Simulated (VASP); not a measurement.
# RbGe (F-43m) in VASP: further runs

The runs below take RbGe through single point, relaxation of cell and atoms, with PBE.

All numbers are computed with VASP 6.6.1; they aren't measurements. Logs are shortened: lines on timing, memory, paths and dates and some standing lists are left out, and cuts for length are marked.

## 1. The cell of the first run

It takes space group F-43m (No. 216, cubic). Conventional cell: a = 7.981 Å, b = 7.981 Å, c = 7.981 Å, α = 90.00°, β = 90.00°, γ = 90.00°. Rb (site symmetry -43m) has 4 Ge at 3.46 Å within 4.5 Å. Within 4.5 Å of Ge (site symmetry -43m) lie 4 Rb at 3.46 Å.

## 2. Single point, PBE

Contents of INCAR:

```
SYSTEM = RbGe
PREC     = Accurate       ! precision mode
ENCUT    = 500            ! plane-wave cutoff, eV
EDIFF    = 1E-6           ! SCF threshold, eV
ISMEAR   = -1             ! smearing method
SIGMA    = 0.05           ! smearing width, eV
LREAL    = .False.        ! projectors in reciprocal space
LASPH    = .True.         ! aspherical terms in the spheres
NELM     = 120            ! most SCF steps
ALGO     = Normal         ! electronic algorithm
ISIF     = 2              ! what is computed and relaxed
LWAVE    = .False.        ! write WAVECAR
LCHARG   = .False.        ! write CHGCAR
GGA      = PE             ! functional
NBANDS   = 18             ! bands
GGA_COMPAT= .False.
```

Contents of KPOINTS:

```
Automatic mesh
0
Gamma
  5 5 5
  0 0 0
```

Contents of POSCAR:

```
RbGe
1.0
    0.0000000000      3.9903513993      3.9903513993
    3.9903513993      0.0000000000      3.9903513993
    3.9903513993      3.9903513993      0.0000000000
Rb Ge
1 1
Direct
    0.0000000000      0.0000000000      0.0000000000
    0.2500000000      0.2500000000      0.2500000000
```

Potentials or basis: VASP PAW PBE potentials, release 64 (Rb_sv, Ge_d).

On the command line:

```sh
cat potpaw_PBE.64/Rb_sv/POTCAR potpaw_PBE.64/Ge_d/POTCAR > POTCAR
mpirun -np 1 vasp_std > vasp.out
```

OUTCAR:

```text
SYSTEM = RbGe
   PREC = Accurate
   ENCUT = 500
   EDIFF = 1E-6
   ISMEAR = -1
   LREAL = .False.
   LASPH = .True.
   NELM = 120
   ISIF = 2
   GGA = PE

 ion  position               nearest neighbor table
   1  0.000  0.000  0.000-   2 3.46   2 3.46   2 3.46   2 3.46
   2  0.250  0.250  0.250-   1 3.46   1 3.46   1 3.46   1 3.46

  LATTYP: Found a face centered cubic cell.
 ALAT       =     7.9807027986

  Lattice vectors:

 A1 = (   0.0000000000,   3.9903513993,   3.9903513993)
 A2 = (   3.9903513993,   0.0000000000,   3.9903513993)
 A3 = (   3.9903513993,   3.9903513993,   0.0000000000)

Analysis of symmetry for initial positions (statically):
=====================================================================
 Subroutine PRICEL returns:
 Original cell was already a primitive cell.

 Routine SETGRP: Setting up the symmetry group for a
 face centered cubic supercell.

 Subroutine GETGRP returns: Found 24 space group operations
 (whereof 24 operations were pure point group operations)
 out of a pool of 48 trial point group operations.

The static configuration has the point symmetry T_d .

Analysis of symmetry for dynamics (positions and initial velocities):
=====================================================================
 Subroutine PRICEL returns:
 Original cell was already a primitive cell.

 Routine SETGRP: Setting up the symmetry group for a
 face centered cubic supercell.

 Subroutine GETGRP returns: Found 24 space group operations
 (whereof 24 operations were pure point group operations)
 out of a pool of 48 trial point group operations.

The dynamic configuration has the point symmetry T_d .

 Subroutine INISYM returns: Found 24 space group operations
 (whereof 24 operations are pure point group operations),
 and found     1 'primitive' translations

----------------------------------------------------------------------------------------

                                     Primitive cell

  volume of cell :     127.0760

  direct lattice vectors                    reciprocal lattice vectors
     0.000000000  3.990351399  3.990351399    -0.125302248  0.125302248  0.125302248
     3.990351399  0.000000000  3.990351399     0.125302248 -0.125302248  0.125302248
     3.990351399  3.990351399  0.000000000     0.125302248  0.125302248 -0.125302248
[... 63 lines left out ...]
   ISPIN  =      1    spin polarized calculation?
   LNONCOLLINEAR =      F non collinear calculations
   LSORBIT =      F    spin-orbit coupling
   LASPH  =      T    aspherical Exc in radial PAW
   ENCUT  =  500.0 eV  36.75 Ry    6.06 a.u.  10.29 10.29 10.29*2*pi/ulx,y,z
   NELM   =    120;   NELMIN=  2; NELMDL= -5     # of ELM steps
   EDIFF  = 0.1E-05   stopping-criterion for ELM
   LREAL  =      F    real-space projection
   EDIFFG = 0.1E-04   stopping-criterion for IOM
   NSW    =      0    number of steps for IOM
   IBRION =     -1    ionic relax: 0-MD 1-quasi-New 2-CG
   NFREE  =      0    steps in history (QN), initial steepest desc. (CG)
   ISIF   =      2    stress and relaxation
   ISYM   =      2    0-nonsym 1-usesym 2-fastsym
   POTIM  = 0.5000    time-step for ionic-motion
   TEBEG  =    0.0;   TEEND  =   0.0 temperature during run
   PSTRESS=    0.0 pullay stress
   NELECT =      23.0000    total number of electrons
   NUPDOWN=      -1.0000    fix difference up-down
   EMIN   =  10.00;   EMAX   =-10.00  energy-range for DOS
   EFERMI =   0.00;   METHOD = LEGACY
   ISMEAR =    -1;   SIGMA  =   0.05  broadening in eV -4-tet -1-fermi 0-gaus
   EFERMI_NEDOS =   21; number of points for ismear=-14 and -15
   IALGO  =     38    algorithm
   IMIX   =      4    mixing-type and parameters
     AMIX     =   0.40;   BMIX     =  1.00
     AMIX_MAG =   1.60;   BMIX_MAG =  1.00
  volume/ion in A,a.u.               =      63.54       428.78
  Fermi-wavevector in a.u.,A,eV,Ry     =   0.926040  1.749961 11.667671  0.857550
  Thomas-Fermi vector in A             =   2.051959
   LORBIT       =      0    0 simple, 1 ext, 2 COOP (PROOUT), +10 PAW based schemes
   GGA     = PE    functional components
   LHFCALC =     F    Hartree Fock is set to
   AEXX    =    0.0000 exact exchange contribution
   IVDW    =     0    specifies the selected vdW correction
   LEPSILON=     F    determine dielectric tensor
   LRPA    =     F    only Hartree local field effects (RPA)
 non-spin polarized calculation
  energy-cutoff  :      500.00
  volume of cell :      127.08
 maximum number of plane-waves:      3263
 NGX is ok and might be reduce to    42
   NGX = 21   NGY = 21   NGZ = 21

 number of electron      23.0000001 magnetization

 Free energy of the ion-electron system (eV)
  ---------------------------------------------------
  ext. energy  EPLUGINS =         0.00000000
  ---------------------------------------------------
  free energy    TOTEN  =        -3.21505755 eV

  energy without entropy =       -3.16718751  energy(sigma->0) =       -3.19112253

 E-fermi :  -0.6372     XC(G=0):  -6.0534

 val. band max:       -0.6725864580   @ k =  -0.4000   0.4000   0.0000
 cond. band min:      -0.6083076220   @ k =  -0.2000   0.2000   0.0000
 fundamental gap:      0.0642788359
 Fermi energy:        -0.6372268275

 k-point     1 :       0.0000    0.0000    0.0000
  band No.  band energies     occupation
      1     -27.9726      2.00000
      2     -25.3026      2.00000
      3     -25.3026      2.00000
      4     -25.3026      2.00000
      5     -25.3006      2.00000
      6     -25.3006      2.00000
[... 187 lines left out ...]
      5     -25.3007      2.00000
      6     -25.3006      2.00000
[... 10 lines left out ...]
     17       5.2530      0.00000
     18       5.4133      0.00000

------------------------ aborting loop because EDIFF is reached ----------------------------------------

  FORCE on cell =-STRESS in cart. coord.  units (eV):
  Direction    XX          YY          ZZ          XY          YZ          ZX
  --------------------------------------------------------------------------------------
  -------------------------------------------------------------------------------------
  Total       -0.0030269     -0.0030269     -0.0030269      0.0000000      0.0000000      0.0000000
  in kB       -0.0381633     -0.0381633     -0.0381633      0.0000000      0.0000000      0.0000000
  external PRESSURE =      -0.0381633 kB  Pullay stress =       0.0000000 kB

 VOLUME and BASIS-vectors are now :
 -----------------------------------------------------------------------------
  energy-cutoff  :      500.00
  volume of cell :      127.08
      direct lattice vectors                 reciprocal lattice vectors
     0.000000000  3.990351399  3.990351399    -0.125302248  0.125302248  0.125302248
     3.990351399  0.000000000  3.990351399     0.125302248 -0.125302248  0.125302248
     3.990351399  3.990351399  0.000000000     0.125302248  0.125302248 -0.125302248

 POSITION                                       TOTAL-FORCE (eV/Angst)
 -----------------------------------------------------------------------------------
      0.00000      0.00000      0.00000         0.000000     -0.000000      0.000000
      1.99518      1.99518      1.99518        -0.000000      0.000000     -0.000000
 -----------------------------------------------------------------------------------
    total drift:                               -0.000000     -0.000000     -0.000000

  FREE ENERGIE OF THE ION-ELECTRON SYSTEM (eV)
  ---------------------------------------------------
  free  energy   TOTEN  =        -3.2150575497 eV

  energy  without entropy=       -3.1671875051  energy(sigma->0) =       -3.19112253
```

OSZICAR:

```text
N       E                     dE             d eps       ncg     rms          rms(c)
DAV:   1     0.172665506393E+03    0.17267E+03   -0.10544E+04   376   0.160E+03
DAV:   2     0.184983454000E+02   -0.15417E+03   -0.15068E+03   388   0.413E+02
DAV:   3    -0.229893117749E+01   -0.20797E+02   -0.20645E+02   406   0.117E+02
DAV:   4    -0.319738805190E+01   -0.89846E+00   -0.89505E+00   536   0.249E+01
DAV:   5    -0.324129959292E+01   -0.43912E-01   -0.43902E-01   532   0.465E+00    0.217E+00
DAV:   6    -0.321634144857E+01    0.24958E-01   -0.50390E-02   520   0.107E+00    0.136E+00
DAV:   7    -0.321251446860E+01    0.38270E-02   -0.50352E-02   478   0.975E-01    0.247E-01
DAV:   8    -0.321451131431E+01   -0.19968E-02   -0.49836E-03   412   0.547E-01    0.556E-02
DAV:   9    -0.321488959069E+01   -0.37828E-03   -0.48122E-04   496   0.183E-01    0.300E-02
DAV:  10    -0.321502895455E+01   -0.13936E-03   -0.15761E-04   412   0.745E-02    0.916E-03
DAV:  11    -0.321505537962E+01   -0.26425E-04   -0.63159E-05   438   0.552E-02    0.298E-03
DAV:  12    -0.321505729548E+01   -0.19159E-05   -0.26079E-06   398   0.110E-02    0.172E-03
DAV:  13    -0.321505754974E+01   -0.25425E-06   -0.74367E-07   342   0.452E-03
   1 F= -.32150575E+01 E0= -.31911225E+01  d E =-.478700E-01
```

stdout:

```text
POSCAR found type information on POSCAR RbGe
 POSCAR found :  2 types and       2 ions
 scaLAPACK will be used
 LDA part: xc-table for (Slater+PW92), standard interpolation
 POSCAR, INCAR and KPOINTS ok, starting setup
 FFT: planning ... GRIDC
 FFT: planning ... GRID_SOFT
 FFT: planning ... GRID
 WAVECAR not read
 entering main loop
```

Wall time 49 s (1 thread of Intel Xeon 8259CL, shared host); peak memory 0.24 GiB.

Results:

| Item | Value |
| --- | --- |
| Free energy | -3.2151 eV |
| Pressure | 0.0 GPa |
| Band gap on the k mesh | zero (an odd number of electrons rules out a gap without spin polarisation) |

Levels at points of the mesh, in eV from the Fermi level:
```tsv
k point	band 8	band 9	band 10	band 11	band 12	band 13	band 14	band 15
(0.00, 0.00, 0.00)	-11.45	-11.45	-7.62	0.14	0.14	0.14	1.80	5.14
```

Caveat: an odd number of electrons without spin polarisation forces a metal; a magnetic or distorted state may lie lower.

## 3. Relaxation of cell and atoms, PBE

This run uses another cell than the first one, of 56.62 Å³/atom.

Contents of INCAR:

```
SYSTEM = RbGe
PREC = Accurate
ENCUT = 500
EDIFF = 1E-7
ISMEAR = -1
SIGMA = 0.05
LREAL = .FALSE.
LASPH = .TRUE.
NELM = 120
ALGO = Normal
ISIF = 3
LWAVE = .FALSE.
LCHARG = .FALSE.
GGA = PE
IBRION = 2
NSW = 80
EDIFFG = -0.02
GGA_COMPAT = .FALSE.
NELMIN = 4
```

Contents of KPOINTS:

```
regular mesh
0
G
  5 5 5
  0 0 0
```

Contents of POSCAR:

```
RbGe
1.0
    0.0000000000      3.8400000000      3.8400000000
    3.8400000000      0.0000000000      3.8400000000
    3.8400000000      3.8400000000      0.0000000000
Rb Ge
1 1
Direct
    0.0000000000      0.0000000000      0.0000000000
    0.2500000000      0.2500000000      0.2500000000
```

Potentials or basis: VASP PAW PBE potentials, release 64 (Rb_sv, Ge_d).

On the command line:

```sh
cat potpaw_PBE.64/Rb_sv/POTCAR potpaw_PBE.64/Ge_d/POTCAR > POTCAR
mpirun -np 1 vasp_std > vasp.out
```

It took 92 s on 1 thread of Intel Xeon 8259CL, shared host; peak memory 0.25 GiB.

Results (log left out):

| Quantity | Value |
| --- | --- |
| Free energy | -3.2117 eV |
| Relaxed volume | 62.83 Å³/atom |
| Relaxed cell | a = 5.622 Å, b = 5.622 Å, c = 5.622 Å, α = 60.00°, β = 60.00°, γ = 60.00° |
| Space group after relaxing (to 0.1 Å) | F-43m (No. 216) |
| Energy gained by relaxing | 14.7 meV/atom |
| Ionic steps | 3 |
| Pressure after relaxing | 0.0 GPa |
| Band gap on the k mesh | zero (an odd number of electrons rules out a gap without spin polarisation) |

The path:
```
step  energy change (eV)  largest force (eV/Å)  pressure (GPa)  volume (Å³)
   1              0.0000                0.0000            0.80       113.25
   2             -0.0181                0.0000            0.47       117.92
   3             -0.0294                0.0000            0.03       125.65
```

Final structure:
```
CELL_PARAMETERS angstrom
0.00000 3.97539 3.97539
3.97539 0.00000 3.97539
3.97539 3.97539 0.00000
ATOMIC_POSITIONS crystal
Rb 0.00000 0.00000 0.00000
Ge 0.25000 0.25000 0.25000
```

Levels at points of the mesh, in eV from the Fermi level:
```
           k point  band 8  band 9  band 10  band 11  band 12  band 13  band 14  band 15
(0.00, 0.00, 0.00)  -11.44  -11.44    -7.63     0.14     0.14     0.14     1.82     5.15
```

Caveat: an odd number of electrons without spin polarisation forces a metal; a magnetic or distorted state may lie lower.

The gap in the log of VASP goes by the Fermi energy; the results here count the filled bands.